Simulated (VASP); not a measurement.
Here is the system:

```xyz
3
Lattice="0.0000 2.5105 2.5105 2.5105 0.0000 2.5105 2.5105 2.5105 0.0000" Properties=species:S:1:pos:R:3 pbc="T T T"
Hf     0.0000     0.0000     0.0000
O      1.2552     1.2552     1.2552
O      3.7657     3.7657     3.7657
```

Computed with PBEsol GGA, VASP's PBE PAW potentials (set 64) (plane waves; VASP 6.6.1). Run with 600 eV cut-off, 10×10×10 Γ-centred mesh, Gaussian smearing of 0.050 eV, potentials Hf_pv O.

Unless said otherwise, spin-orbit coupling is left out, though it shifts the bands of the heavy elements here.

Each row applies one change to this cell, which was relaxed at other settings and keeps the small stress of the first row; at a fixed cut-off the stress holds a Pulay part, so it need not integrate to ΔE exactly. Stress is in GPa, positive when the cell is compressed; gaps are those on the k-mesh, and 0.00 means metallic.

| change | ΔE (meV/atom) | σxx | σyy | σzz | largest shear component, with its sign (GPa) | largest force (eV/Å) | gap (eV) |
|---|---|---|---|---|---|---|---|
| none | 0.0 | -0.34 | -0.34 | -0.34 | 0.00 | 0.000 | 3.75 |
| uniaxial strain of +0.5 % along z | 0.5 | -0.88 | -0.88 | -3.28 | 0.00 | 0.000 | 3.71 |
| uniaxial strain of -0.5 % along z | 0.5 | 0.22 | 0.22 | 2.67 | 0.00 | 0.000 | 3.72 |
| uniaxial strain of +1.0 % along z | 1.9 | -1.39 | -1.39 | -6.16 | 0.00 | 0.000 | 3.68 |
| uniaxial strain of -1.0 % along z | 2.0 | 0.80 | 0.80 | 5.74 | 0.00 | 0.000 | 3.69 |
| uniaxial strain of +1.5 % along z | 4.2 | -1.87 | -1.87 | -8.98 | 0.00 | 0.000 | 3.64 |
| uniaxial strain of -1.5 % along z | 4.6 | 1.41 | 1.41 | 8.89 | 0.00 | 0.000 | 3.66 |
| uniaxial strain of +2.0 % along z | 7.5 | -2.34 | -2.34 | -11.73 | 0.00 | 0.000 | 3.59 |
| uniaxial strain of -2.0 % along z | ___ | ___ | ___ | ___ | ___ | ___ | ___ |
| uniaxial strain of +2.5 % along z | 11.7 | -2.78 | -2.78 | -14.43 | 0.00 | 0.000 | 3.53 |
| uniaxial strain of -2.5 % along z | ___ | ___ | ___ | ___ | ___ | ___ | ___ |
| uniaxial strain of +3.0 % along z | 16.7 | -3.20 | -3.20 | -17.07 | 0.00 | 0.000 | 3.45 |
| uniaxial strain of -3.0 % along z | 18.7 | 3.40 | 3.40 | 18.77 | 0.00 | 0.000 | 3.48 |

### Question
What belongs in the gaps?

### Answer

- uniaxial strain of -2.5 % along z, ΔE (meV/atom): 12.9
- uniaxial strain of -2.5 % along z, σxx: 2.71
- uniaxial strain of -2.5 % along z, σyy: 2.71
- uniaxial strain of -2.5 % along z, σzz: 15.40
- uniaxial strain of -2.5 % along z, largest shear component, with its sign (GPa): 0.00
- uniaxial strain of -2.5 % along z, largest force (eV/Å): 0.000
- uniaxial strain of -2.5 % along z, gap (eV): 3.55
- uniaxial strain of -2.0 % along z, ΔE (meV/atom): 8.2
- uniaxial strain of -2.0 % along z, σxx: 2.05
- uniaxial strain of -2.0 % along z, σyy: 2.05
- uniaxial strain of -2.0 % along z, σzz: 12.10
- uniaxial strain of -2.0 % along z, largest shear component, with its sign (GPa): 0.00
- uniaxial strain of -2.0 % along z, largest force (eV/Å): 0.000
- uniaxial strain of -2.0 % along z, gap (eV): 3.61

Failed runs are left out, and for metals the shear rows, which the mesh's noise covers.

The compound is HfO2 in the fluorite structure, the high-temperature cubic form, which is unstable at 0 K; the monoclinic form is the stable one.
